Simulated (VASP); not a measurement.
Computed with PW91 GGA, VASP's PBE PAW potentials (set 64) (plane waves; VASP).

A VASP calculation is set up with these files.

**POSCAR**
```
GaP
1.0
  0.0000000000   2.7522175760   2.7522175760
  2.7522175760   0.0000000000   2.7522175760
  2.7522175760   2.7522175760   0.0000000000
Ga P
1 1
direct
  0.0000000000   0.0000000000   0.0000000000
  0.2500000000   0.2500000000   0.2500000000
```

**INCAR**
```
LREAL = .FALSE.   # projection in real space or not
ISMEAR = 0   # Gaussian
PREC = Accurate
ALGO = Normal
NSW = 60
LASPH = .TRUE.   # aspherical one-centre terms
EDIFF = 1E-6   # SCF stop (eV)
ISIF = 3
SIGMA = 0.05
EDIFFG = -0.01
SYSTEM = GaP
ENCUT = 520   # plane-wave cut-off (eV)
LMAXMIX = 4   # l cut-off of mixed one-centre charges
NELM = 100
IBRION = 2   # conjugate gradients
LWAVE = .FALSE.
GGA = 91
LCHARG = .FALSE.
```

**KPOINTS**
```
Regular mesh
0
G
 8 8 8
0 0 0
```

POTCAR, in this order: Ga_d P (PBE.64 set). Program: vasp_std.

The run wrote:

OUTCAR:
```
 ion  position               nearest neighbor table
   1  0.000  0.000  0.000-   2 2.38   2 2.38   2 2.38   2 2.38
   2  0.250  0.250  0.250-   1 2.38   1 2.38   1 2.38   1 2.38
  LATTYP: Found a face centered cubic cell.
 ALAT       =     5.5044351520
 Subroutine PRICEL returns:
 Original cell was already a primitive cell.
 Subroutine GETGRP returns: Found 24 space group operations
The static configuration has the point symmetry T_d .
The dynamic configuration has the point symmetry T_d .
 Subroutine INISYM returns: Found 24 space group operations
 Subroutine IBZKPT returns following result:
 Found     29 irreducible k-points:

 Following reciprocal coordinates:
            Coordinates               Weight
  0.000000  0.000000  0.000000      1.000000
  0.125000  0.000000  0.000000      8.000000
  0.250000  0.000000  0.000000      8.000000
  0.375000  0.000000  0.000000      8.000000
  0.500000  0.000000  0.000000      4.000000
  0.125000  0.125000  0.000000      6.000000
  0.250000  0.125000  0.000000     24.000000
  0.375000  0.125000  0.000000     24.000000
  0.500000  0.125000  0.000000     24.000000
 -0.375000  0.125000  0.000000     24.000000
 -0.250000  0.125000  0.000000     24.000000
 -0.125000  0.125000  0.000000     12.000000
  0.250000  0.250000  0.000000      6.000000
  0.375000  0.250000  0.000000     24.000000
  0.500000  0.250000  0.000000     24.000000
 -0.375000  0.250000  0.000000     24.000000
 -0.250000  0.250000  0.000000     12.000000
  0.375000  0.375000  0.000000      6.000000
  0.500000  0.375000  0.000000     24.000000
 -0.375000  0.375000  0.000000     12.000000
  0.500000  0.500000  0.000000      3.000000
  0.375000  0.250000  0.125000     24.000000
  0.500000  0.250000  0.125000     48.000000
 -0.375000  0.250000  0.125000     24.000000
  0.500000  0.375000  0.125000     24.000000
 -0.375000  0.375000  0.125000     48.000000
 -0.250000  0.375000  0.125000     24.000000
 -0.375000  0.500000  0.125000     12.000000
 -0.250000  0.500000  0.250000      6.000000
   k-points           NKPTS =     29   k-points in BZ     NKDIM =     29   number of bands    NBANDS=     13
   number of dos      NEDOS =    301   number of ions     NIONS =      2
   total plane-waves  NPLWV =  27000
   dimension x,y,z NGX =    30 NGY =   30 NGZ =   30
   dimension x,y,z NGXF=    60 NGYF=   60 NGZF=   60
   ions per type =               1   1
   PREC   = accura    normal or accurate (medium, high low for compatibility)
   ISTART =      0    job   : 0-new  1-cont  2-samecut
   ICHARG =      2    charge: 1-file 2-atom 10-const
   ISPIN  =      1    spin polarized calculation?
   LNONCOLLINEAR =      F non collinear calculations
   LSORBIT =      F    spin-orbit coupling
   INIWAV =      1    electr: 0-lowe 1-rand  2-diag
   ENCUT  =  520.0 eV  38.22 Ry    6.18 a.u.   7.24  7.24  7.24*2*pi/ulx,y,z
   NELM   =    100;   NELMIN=  2; NELMDL= -5     # of ELM steps
   EDIFF  = 0.1E-05   stopping-criterion for ELM
   LREAL  =      F    real-space projection
   NLSPLINE    = F    spline interpolate recip. space projectors
   LMAXMIX     =    4 max onsite mixed and CHGCAR
   VOSKOWN=      0    Vosko Wilk Nusair interpolation
   EDIFFG = -.1E-01   stopping-criterion for IOM
   NSW    =     60    number of steps for IOM
   NBLOCK =      1;   KBLOCK =     60    inner block; outer block
   IBRION =      2    ionic relax: 0-MD 1-quasi-New 2-CG
   NFREE  =      1    steps in history (QN), initial steepest desc. (CG)
   ISIF   =      3    stress and relaxation
   ISYM   =      2    0-nonsym 1-usesym 2-fastsym
   TEIN   =    0.0    initial temperature
   TEBEG  =    0.0;   TEEND  =   0.0 temperature during run
   SMASS  =  -3.00    Nose mass-parameter (am)
...
```

### OSZICAR
```
       N       E                     dE             d eps       ncg     rms          rms(c)
DAV:   1     0.816991172228E+02    0.81699E+02   -0.95721E+03   767   0.196E+03
DAV:   2    -0.287193037985E+01   -0.84571E+02   -0.80609E+02   814   0.329E+02
DAV:   3    -0.932762661343E+01   -0.64557E+01   -0.64238E+01   949   0.770E+01
DAV:   4    -0.944472990602E+01   -0.11710E+00   -0.11704E+00   890   0.113E+01
DAV:   5    -0.944750283344E+01   -0.27729E-02   -0.27727E-02  1001   0.148E+00    0.391E+00
DAV:   6    -0.919730884650E+01    0.25019E+00   -0.49161E-01  1131   0.129E+01    0.255E+00
DAV:   7    -0.917006769887E+01    0.27241E-01   -0.10786E-01   983   0.240E+00    0.107E+00
DAV:   8    -0.916927553741E+01    0.79216E-03   -0.13333E-02   892   0.171E+00    0.140E-01
DAV:   9    -0.916954015257E+01   -0.26462E-03   -0.14179E-03   998   0.684E-01    0.756E-02
DAV:  10    -0.916959170948E+01   -0.51557E-04   -0.10811E-04   965   0.105E-01    0.361E-02
DAV:  11    -0.916964706832E+01   -0.55359E-04   -0.73430E-05   829   0.868E-02    0.489E-03
DAV:  12    -0.916964663210E+01    0.43622E-06   -0.31436E-06   921   0.261E-02
   1 F= -.91696466E+01 E0= -.91696466E+01  d E =-.916965E+01
```

File OUTCAR:
```
------------------------ aborting loop because EDIFF is reached ----------------------------------------
  FORCE on cell =-STRESS in cart. coord.  units (eV):
  Direction    XX          YY          ZZ          XY          YZ          ZX
  --------------------------------------------------------------------------------------
  Total       -0.0097605     -0.0097605     -0.0097605     -0.0000000      0.0000000      0.0000000
  in kB       -0.3750627     -0.3750627     -0.3750627     -0.0000000      0.0000000      0.0000000
  external PRESSURE =      -0.3750627 kB  Pullay stress =       0.0000000 kB
  volume of cell :       41.69
      direct lattice vectors                 reciprocal lattice vectors
     0.000000000  2.752217576  2.752217576    -0.181671683  0.181671683  0.181671683
     2.752217576  0.000000000  2.752217576     0.181671683 -0.181671683  0.181671683
     2.752217576  2.752217576  0.000000000     0.181671683  0.181671683 -0.181671683
  FREE ENERGIE OF THE ION-ELECTRON SYSTEM (eV)
  ---------------------------------------------------
  free  energy   TOTEN  =        -9.1696466321 eV

  energy  without entropy=       -9.1696466321  energy(sigma->0) =       -9.16964663

 reached required accuracy - stopping structural energy minimisation
```
(Selected blocks of OUTCAR.)

OUTCAR:
```
 val. band max:        4.3051354869   @ k =   0.0000   0.0000   0.0000

 cond. band min:       5.8694742073   @ k =   0.0000   0.0000   0.0000


 Fermi energy:         4.5490261172

 k-point     1 :       0.0000    0.0000    0.0000
  band No.  band energies     occupation
      1     -10.2418      2.00000
      2     -10.2418      2.00000
      3     -10.2418      2.00000
      4     -10.1508      2.00000
      5     -10.1508      2.00000
      6      -7.9608      2.00000
      7       4.3051      2.00000
      8       4.3051      2.00000
      9       4.3051      2.00000
     10       5.8695      0.00000
     11       8.2034      0.00000
     12       8.2034      0.00000
     13       8.2034      0.00000

 k-point     2 :       0.1250    0.0000    0.0000
  band No.  band energies     occupation
      1     -10.2533      2.00000
      2     -10.2376      2.00000
      3     -10.2376      2.00000
      4     -10.1508      2.00000
      5     -10.1508      2.00000
      6      -7.7666      2.00000
      7       2.6779      2.00000
      8       4.0865      2.00000
      9       4.0865      2.00000
     10       6.5789      0.00000
     11       8.5399      0.00000
     12       8.5399      0.00000
     13       8.7078      0.00000

 k-point     3 :       0.2500    0.0000    0.0000
  band No.  band energies     occupation
      1     -10.2792      2.00000
      2     -10.2286      2.00000
      3     -10.2286      2.00000
      4     -10.1496      2.00000
      5     -10.1496      2.00000
      6      -7.2162      2.00000
      7       0.4931      2.00000
      8       3.6712      2.00000
      9       3.6712      2.00000
     10       6.3499      0.00000
     11       9.0378      0.00000
     12       9.0378      0.00000
     13      10.4903      0.00000

 k-point     4 :       0.3750    0.0000    0.0000
  band No.  band energies     occupation
      1     -10.3030      2.00000
      2     -10.2216      2.00000
      3     -10.2216      2.00000
...
```

The compound is GaP in the zinc blende structure. It was relaxed first. The start is the result of an earlier pass.
